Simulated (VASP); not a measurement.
Computed with PBE GGA with D3 dispersion (zero damping), VASP's PBE PAW potentials (set 64) (plane waves; VASP).

VASP input:

### INCAR
```
LREAL = .FALSE.   ! projection in real space or not
LCHARG = .TRUE.
EDIFF = 1E-7   ! SCF stop (eV)
LMAXMIX = 4
ALGO = Normal
SYSTEM = Se
ENCUT = 520
NEDOS = 601   ! DOS grid
LORBIT = 11
LWAVE = .FALSE.
LEFG = .TRUE.
ISIF = 2   ! forces and stress, cell fixed
PREC = Accurate
LASPH = .TRUE.
GGA = PE
ISMEAR = -5
IVDW = 11
NELM = 100   ! most electronic steps
```

File POSCAR:
```
Se
4.1897240
  0.5000000321  -0.8660254564   0.0000000000
  0.5000000321   0.8660254564   0.0000000000
  0.0000000000   0.0000000000   1.2237492448
Se
3
Direct
  0.0000000000   0.2378257328   0.6666670000
  0.7621742672   0.7621742672   0.0000000000
  0.2378257328   0.0000000000   0.3333330000
```

File KPOINTS:
```
kpoints
0
Gamma
  7 7 5
```

POTCAR, in this order: Se (PBE.64 set). Program: vasp_std.

What VASP printed:

### OUTCAR
```
 ion  position               nearest neighbor table
   1  0.000  0.238  0.667-   2 2.43   3 2.43
   2  0.762  0.762  0.000-   1 2.43   3 2.43
   3  0.238  0.000  0.333-   2 2.43   1 2.43
  LATTYP: Found a hexagonal cell.
 ALAT       =     4.1897242580
 C/A-ratio  =     1.2237491694
 Subroutine PRICEL returns:
 Original cell was already a primitive cell.
 Subroutine GETGRP returns: Found  6 space group operations
The static configuration has the point symmetry C_2 .
 The point group associated with its full space group is D_3 .
The dynamic configuration has the point symmetry C_2 .
 Subroutine INISYM returns: Found  6 space group operations
 Subroutine IBZKPT returns following result:
 Found     32 irreducible k-points:

 Following reciprocal coordinates:
            Coordinates               Weight
  0.000000  0.000000  0.000000      1.000000
  0.142857 -0.000000  0.000000      6.000000
  0.285714  0.000000  0.000000      6.000000
  0.428571 -0.000000  0.000000      6.000000
  0.142857  0.142857  0.000000      6.000000
  0.285714  0.142857  0.000000     12.000000
...
```

File OSZICAR:
```
       N       E                     dE             d eps       ncg     rms          rms(c)
DAV:   1     0.879252988032E+02    0.87925E+02   -0.74938E+03   832   0.116E+03
DAV:   2    -0.457374803464E+01   -0.92499E+02   -0.89371E+02  1147   0.180E+02
DAV:   3    -0.104838618745E+02   -0.59101E+01   -0.58651E+01   957   0.522E+01
DAV:   4    -0.105399935748E+02   -0.56132E-01   -0.56062E-01   977   0.597E+00
DAV:   5    -0.105404735045E+02   -0.47993E-03   -0.47991E-03  1022   0.537E-01    0.669E+00
DAV:   6    -0.104903959581E+02    0.50078E-01   -0.37145E-02   912   0.143E+00    0.414E+00
DAV:   7    -0.104754553963E+02    0.14941E-01   -0.71152E-02   892   0.197E+00    0.190E-01
DAV:   8    -0.104746727432E+02    0.78265E-03   -0.10667E-02   852   0.734E-01    0.105E-01
DAV:   9    -0.104747757500E+02   -0.10301E-03   -0.30529E-04  1042   0.139E-01    0.310E-02
DAV:  10    -0.104747995196E+02   -0.23770E-04   -0.52448E-05   887   0.573E-02    0.895E-03
DAV:  11    -0.104748020139E+02   -0.24943E-05   -0.11782E-05   992   0.234E-02    0.393E-03
DAV:  12    -0.104748015101E+02    0.50381E-06   -0.27527E-06   907   0.119E-02    0.266E-03
DAV:  13    -0.104748014019E+02    0.10824E-06   -0.41169E-07   987   0.405E-03    0.421E-04
DAV:  14    -0.104748013775E+02    0.24354E-07   -0.26843E-08   476   0.121E-03
   1 F= -.11120247E+02 E0= -.11120247E+02  d E =0.000000E+00
```

OUTCAR:
```
------------------------ aborting loop because EDIFF is reached ----------------------------------------
 Edisp (eV)   -0.64545
  FORCE on cell =-STRESS in cart. coord.  units (eV):
  Direction    XX          YY          ZZ          XY          YZ          ZX
  --------------------------------------------------------------------------------------
  Total       0.00984     0.00984    -0.02501     0.00000    -0.00000     0.00000
  in kB       0.20233     0.20233    -0.51417     0.00000    -0.00000     0.00000
  external pressure =       -0.04 kB  Pullay stress =        0.00 kB
  volume of cell :       77.94
      direct lattice vectors                 reciprocal lattice vectors
     2.094862135 -3.628407639  0.000000000     0.238679191 -0.137801496  0.000000000
     2.094862135  3.628407639  0.000000000     0.238679191  0.137801496  0.000000000
     0.000000000  0.000000000  5.127171581     0.000000000  0.000000000  0.195039309
 POSITION                                       TOTAL-FORCE (eV/Angst)
 -----------------------------------------------------------------------------------
      0.49821      0.86293      3.41812         0.001874      0.003245     -0.000000
      3.19330      0.00000      0.00000        -0.003747     -0.000000     -0.000000
      0.49821     -0.86293      1.70906         0.001874     -0.003245      0.000000
 -----------------------------------------------------------------------------------
    total drift:                               -0.000218     -0.000435      0.000010
  FREE ENERGIE OF THE ION-ELECTRON SYSTEM (eV)
  ---------------------------------------------------
  free  energy   TOTEN  =       -11.1202474041 eV

  energy  without entropy=      -11.1202474041  energy(sigma->0) =      -11.12024740

 total charge

# of ion       s       p       d       tot
------------------------------------------
    1        1.519   2.149   0.053   3.720
    2        1.519   2.149   0.053   3.720
    3        1.519   2.149   0.053   3.720
--------------------------------------------------
tot          4.556   6.446   0.159  11.161

 Electric field gradients after diagonalization (V/A^2)
 (convention: |V_zz| > |V_xx| > |V_yy|)
----------------------------------------------------------------------
 ion       V_xx      V_yy      V_zz     asymmetry (V_yy - V_xx)/ V_zz
----------------------------------------------------------------------
   1     318.267   160.845  -479.113       0.329
   2     318.267   160.846  -479.113       0.329
   3     318.267   160.845  -479.113       0.329
```
(Selected blocks of OUTCAR.)

OUTCAR:
```
 val. band max:        2.9654140612   @ k =  -0.0000   0.4286   0.4000

 cond. band min:       4.1544802363   @ k =   0.0000   0.0000   0.4000


 Fermi energy:         2.9943392138

 k-point     1 :       0.0000    0.0000    0.0000
  band No.  band energies     occupation
      1     -12.6453      2.00000
      2      -8.7104      2.00000
      3      -8.7104      2.00000
      4      -0.4938      2.00000
      5      -0.4566      2.00000
      6      -0.4566      2.00000
      7       1.2410      2.00000
      8       1.2411      2.00000
      9       2.6618      2.00000
     10       4.6477      0.00000
     11       4.6477      0.00000
     12       5.1888      0.00000
     13       9.5478      0.00000

 k-point     2 :       0.1429   -0.0000    0.0000
  band No.  band energies     occupation
      1     -12.5375      2.00000
      2      -8.7781      2.00000
      3      -8.6907      2.00000
      4      -1.2584      2.00000
      5      -0.8198      2.00000
      6      -0.3420      2.00000
      7       1.3377      2.00000
      8       1.6944      2.00000
      9       2.5129      2.00000
     10       4.5362      0.00000
     11       4.6571      0.00000
     12       5.2986      0.00000
     13       9.3417      0.00000

 k-point     3 :       0.2857    0.0000    0.0000
  band No.  band energies     occupation
      1     -12.2609      2.00000
      2      -8.9927      2.00000
      3      -8.6440      2.00000
      4      -1.9311      2.00000
      5      -1.3109      2.00000
      6      -0.5383      2.00000
      7       1.0788      2.00000
      8       1.6093      2.00000
      9       2.2273      2.00000
     10       4.6993      0.00000
     11       4.9008      0.00000
     12       5.9609      0.00000
     13       8.5728      0.00000

 k-point     4 :       0.4286   -0.0000    0.0000
  band No.  band energies     occupation
      1     -11.9865      2.00000
      2      -9.2468      2.00000
      3      -8.6044      2.00000
...
```

The compound is Se in the trig structure. It was relaxed first. The band edges printed are only the extremes on the 7×7×5 mesh, which has no k-points on the zone face at kz = 1/2, so the gap read from them is too wide; a band path or a denser mesh is needed for the true gap at this level.
